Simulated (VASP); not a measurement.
**Driving VASP from ASE on CdF2**

Do ASE scripts that read CdF2 from different structure formats give one answer, and do several routes find one equilibrium volume? All runs use r2SCAN. Left out of this account: 1 further run (fields: a reference on another mesh). The start is a cell from a database of measured crystal structures.

Method: r2SCAN; plane waves and PAW (Cd, F), in VASP 6.6.1.

## Step 1: Set-up

Symmetry: Fm-3m, No. 225, cubic system. Conventional cell: a = 5.388 Å, b = 5.388 Å, c = 5.388 Å, α = 90.00°, β = 90.00°, γ = 90.00°. Cd has 8 F at 2.33 Å nearest. Nearest to F lie 4 Cd at 2.33 Å. Farther neighbours and most contacts between anions are not listed.

Structure file:

```cif
data_structure
_symmetry_space_group_name_H-M 'Fm-3m'
_symmetry_Int_Tables_number 225
_cell_length_a 5.3880
_cell_length_b 5.3880
_cell_length_c 5.3880
_cell_angle_alpha 90.000
_cell_angle_beta 90.000
_cell_angle_gamma 90.000
_cell_volume 156.42
loop_
_atom_site_label
_atom_site_type_symbol
_atom_site_symmetry_multiplicity
_atom_site_Wyckoff_symbol
_atom_site_fract_x
_atom_site_fract_y
_atom_site_fract_z
_atom_site_occupancy
Cd1 Cd 4 a 0.00000 0.00000 0.00000 1
F1 F 8 c 0.25000 0.75000 0.75000 1
```

## Step 2: Total energy, forces and stress (r2SCAN, through ASE)

A single point through ASE, with the structure typed into the script.

run.py

```python
import numpy as np
from ase.calculators.vasp import Vasp
from ase import Atoms
from ase.dft.bandgap import bandgap

atoms = Atoms(['Cd', 'F', 'F'],
              cell=[[0.0, 2.694, 2.694], [2.694, 0.0, 2.694], [2.694, 2.694, 0.0]],
              scaled_positions=[[0.0, 0.0, 0.0], [0.25, 0.25, 0.25], [0.75, 0.75, 0.75]],
              pbc=True)

calc = Vasp(
    xc='r2scan',
    pp='PBE',
    prec='Accurate',
    encut=520,
    ediff=1e-06,
    nelm=100,
    ismear=-1,
    sigma=0.05,
    lreal=False,
    algo='Normal',
    lasph=True,
    nbands=19,
    lorbit=11,
    lwave=False,
    lcharg=False,
    kpar=4,
    isif=2,
    pp_version='64',
    setups={'Cd': '', 'F': ''},
    kpts=(8, 8, 8),
    gamma=True,
    txt='vasp.out',
)
atoms.calc = calc

print("energy (eV):", round(atoms.get_potential_energy(), 6))
print("Fermi level (eV):", round(calc.get_fermi_level(), 4))
print("forces (eV/A):")
print(np.round(atoms.get_forces(), 4))
print("stress (GPa, Voigt, tension positive):", np.round(atoms.get_stress() * 160.21766, 3))
gap, p1, p2 = bandgap(calc, direct=False)
print("gap on the mesh (eV):", round(gap, 4))
```

Potentials, in the order of the species: Cd and F (PBE family, release 64).

Launch:

```sh
export ASE_VASP_COMMAND="mpirun -np 4 vasp_std"
python run.py
```

The log of the run:

```text
energy (eV): -33.719294
Fermi level (eV): -0.8069
forces (eV/A):
[[-0. -0.  0.]
 [ 0.  0.  0.]
 [ 0. -0. -0.]]
stress (GPa, Voigt, tension positive): [-1.013 -1.013 -1.013  0.    -0.    -0.   ]
gap on the mesh (eV): 3.7503
```

Run time: 31 s. Hardware: 4 MPI ranks of Intel Xeon Platinum 8375C at 2.90GHz (Ice Lake), shared host; peak memory 0.64 GiB.

The logs omit lines about the potential files and the build; timing stands in the text.

ASE turned this into the INCAR:

```
ENCUT = 520.000000
SIGMA = 0.050000
EDIFF = 1.00e-06
ALGO = Normal
METAGGA = R2SCAN
PREC = Accurate
ISIF = 2
ISMEAR = -1
KPAR = 4
LORBIT = 11
NBANDS = 19
NELM = 100
LASPH = .TRUE.
LCHARG = .FALSE.
LWAVE = .FALSE.
LREAL = .FALSE.
```

The KPOINTS that ASE wrote:

```
KPOINTS created by Atomic Simulation Environment
0
Gamma
8 8 8
0 0 0
```

VASP's own log, vasp.out:

```text
[banner, memory and clock lines left out]
running    4 mpi-ranks, on    1 nodes
 distrk:  each k-point on    1 cores,    4 groups
 distr:  one band on    1 cores,    1 groups

 POSCAR found type information on POSCAR CdF
 POSCAR found :  2 types and       3 ions
|                                                                             |
|               ----> ADVICE to this user running VASP <----                  |
|                                                                             |
|     You enforced a specific xc type in the INCAR file but a different       |
|     [... a line on the potential file left out ...]
|     I HOPE YOU KNOW WHAT YOU ARE DOING!                                     |
|                                                                             |

 LDA part: xc-table for (None), standard interpolation
 POSCAR, INCAR and KPOINTS ok, starting setup
 FFT: planning ... GRIDC
 FFT: planning ... GRID_SOFT
 FFT: planning ... GRID
 WAVECAR not read
 entering main loop
       N       E                     dE             d eps       ncg     rms          rms(c)
DAV:   1     0.179731470103E+03    0.17973E+03   -0.15846E+04  1142   0.141E+03
DAV:   2    -0.335184018675E+02   -0.21325E+03   -0.20563E+03  1170   0.367E+02
DAV:   3    -0.430957497655E+02   -0.95773E+01   -0.95448E+01  1231   0.860E+01
DAV:   4    -0.431400210894E+02   -0.44271E-01   -0.44267E-01  1174   0.594E+00
DAV:   5    -0.431401599772E+02   -0.13889E-03   -0.13889E-03  1225   0.323E-01    0.867E+00
DAV:   6    -0.336755586858E+02    0.94646E+01   -0.42248E+00  1138   0.444E+01    0.942E+00
DAV:   7    -0.336939229330E+02   -0.18364E-01   -0.14447E+00  1126   0.109E+01    0.504E+00
DAV:   8    -0.337250582922E+02   -0.31135E-01   -0.17602E-01  1205   0.597E+00    0.174E+00
DAV:   9    -0.337182423831E+02    0.68159E-02   -0.66696E-02  1105   0.267E+00    0.246E-01
DAV:  10    -0.337194086866E+02   -0.11663E-02   -0.76303E-03  1144   0.841E-01    0.291E-01
DAV:  11    -0.337193702604E+02    0.38426E-04   -0.24884E-03  1114   0.478E-01    0.139E-01
DAV:  12    -0.337193109126E+02    0.59348E-04   -0.14273E-04  1174   0.211E-01    0.356E-02
DAV:  13    -0.337192993235E+02    0.11589E-04   -0.23937E-05  1174   0.553E-02    0.184E-02
DAV:  14    -0.337192955979E+02    0.37256E-05   -0.43543E-05  1135   0.628E-02    0.161E-02
DAV:  15    -0.337192942862E+02    0.13116E-05   -0.15776E-06   792   0.119E-02    0.710E-03
DAV:  16    -0.337192939583E+02    0.32798E-06   -0.11323E-06   631   0.100E-02
   1 F= -.33719294E+02 E0= -.33719294E+02  d E =-.774994E-10
```

From OUTCAR (step 2):

```text
ion  position               nearest neighbor table
   1  0.000  0.000  0.000-   3 2.33   3 2.33   3 2.33   2 2.33   3 2.33   2 2.33   2 2.33   2 2.33

  LATTYP: Found a face centered cubic cell.
 ALAT       =     5.3880000000

 Subroutine GETGRP returns: Found 48 space group operations
 (whereof 48 operations were pure point group operations)

The static configuration has the point symmetry O_h .

 Found     29 irreducible k-points:

   k-points           NKPTS =     29   k-points in BZ     NKDIM =     29   number of bands    NBANDS=     19

   dimension x,y,z NGX =    28 NGY =   28 NGZ =   28
   dimension x,y,z NGXF=    56 NGYF=   56 NGZF=   56

   ENCUT  =  520.0 eV  38.22 Ry    6.18 a.u.   7.08  7.08  7.08*2*pi/ulx,y,z

   NELECT =      26.0000    total number of electrons

 k-points in reciprocal lattice and weights: KPOINTS created by Atomic Simulation Env
   0.00000000  0.00000000  0.00000000       0.002
   0.12500000  0.00000000  0.00000000       0.016
   0.25000000  0.00000000  0.00000000       0.016
   0.37500000  0.00000000  0.00000000       0.016
   0.50000000  0.00000000  0.00000000       0.008
   0.12500000  0.12500000  0.00000000       0.012
   0.25000000  0.12500000  0.00000000       0.047
   0.37500000  0.12500000  0.00000000       0.047
   0.50000000  0.12500000  0.00000000       0.047
[...]
-0.37500000  0.50000000  0.12500000       0.023
  -0.25000000  0.50000000  0.25000000       0.012

 average (electrostatic) potential at core
       1 -44.6178       2 -82.3241       3 -82.3241

 E-fermi :  -0.8069

 k-point     1 :       0.0000    0.0000    0.0000
  band No.  band energies     occupation
    ...
      9      -2.8570      2.00000
     10      -2.8570      2.00000
     11      -2.3711      2.00000
     12      -2.3710      2.00000
     13      -2.3710      2.00000
     14       1.8824      0.00000
     15      11.7419      0.00000
     16      11.7419      0.00000
     17      11.7419      0.00000
     18      16.0533      0.00000
    ...

 k-point     2 :       0.1250    0.0000    0.0000
  band No.  band energies     occupation
    ...
      9      -2.9607      2.00000
     10      -2.9606      2.00000
     11      -2.4706      2.00000
     12      -2.3599      2.00000
     13      -2.3599      2.00000
     14       2.4439      0.00000
     15      10.9163      0.00000
     16      11.9862      0.00000
     17      11.9862      0.00000
     18      17.2020      0.00000
    ...

 k-point     3 :       0.2500    0.0000    0.0000
  band No.  band energies     occupation
    ...
      9      -3.2407      2.00000
     10      -3.2407      2.00000
     11      -2.9779      2.00000
     12      -2.3244      2.00000
     13      -2.3244      2.00000
     14       3.7516      0.00000
     15       9.6392      0.00000
     16      12.6263      0.00000
     17      12.6263      0.00000
     18      17.8628      0.00000
    ...

  Total        0.2471674      0.2471674      0.2471674      0.0000000      0.0000000      0.0000000
  in kB       10.1269565     10.1269565     10.1269565      0.0000000      0.0000000      0.0000000
  external PRESSURE =      10.1269565 kB  Pullay stress =       0.0000000 kB

  energy-cutoff  :      520.00
  volume of cell :       39.10
      direct lattice vectors                 reciprocal lattice vectors
     0.000000000  2.694000000  2.694000000    -0.185597624  0.185597624  0.185597624
     2.694000000  0.000000000  2.694000000     0.185597624 -0.185597624  0.185597624
     2.694000000  2.694000000  0.000000000     0.185597624  0.185597624 -0.185597624

 POSITION                                       TOTAL-FORCE (eV/Angst)
 -----------------------------------------------------------------------------------
      0.00000      0.00000      0.00000        -0.000000     -0.000000      0.000000
      1.34700      1.34700      1.34700         0.000000      0.000000      0.000000
      4.04100      4.04100      4.04100         0.000000     -0.000000     -0.000000
 -----------------------------------------------------------------------------------
    total drift:                                0.000000      0.000000      0.000000

  FREE ENERGIE OF THE ION-ELECTRON SYSTEM (eV)
  ---------------------------------------------------
  free  energy   TOTEN  =       -33.7192939583 eV

  energy  without entropy=      -33.7192939582  energy(sigma->0) =      -33.71929396

 total charge
# of ion       s       p       d       tot
------------------------------------------
    1        0.208   0.182   9.706  10.096
    2        1.742   4.374   0.000   6.116
    3        1.742   4.374   0.000   6.116
--------------------------------------------------
tot          3.693   8.930   9.706  22.328

[... 3 further parts left out ...]
```

The gap is read on the k-mesh alone, so it is an upper bound where the band edges lie off the mesh. The PAW data sets were made with PBE, which is usual practice but a small mismatch for other functionals.

Numbers from this step:

- electronic steps: 16
- electrons: 26
- bands: 19
- irreducible k points: 29
- symmetry operations: 48
- free energy (TOTEN): -33.72 eV
- Fermi energy: -0.8069 eV
- pressure: 1.013 GPa
- metallic: no
- valence top at k: -0.25, 0.5, 0.25
- conduction bottom at k: 0, 0, 0
- least direct gap at k: 0, 0, 0
- gap on the k-mesh: 3.750 eV
- least direct gap on the k-mesh: 4.253 eV

The pressure is 1.01 GPa and the largest force 0.000 eV/Å, so the cell is not at a minimum at these settings.

[end of part 1 of 4]

[Lines on the potential files, build, host, timing and source positions are cut from VASP's logs without a mark.]

[Logs are printed without paths, hosts, clocks, repeated set-up lines and the standing remarks that a program may print on its own settings, such as how far it seeks lower states.]

[Hosts, paths, dates, database ids (printed as entryN), source tags and the programs' standing remarks are cut or masked in the printed files.]

[A measured line is paired with the nearest computed mode of its activity, which favours agreement.]

[In band tables of VASP the shares of atoms and orbitals are scaled to a sum of 1 inside the atoms' spheres.]
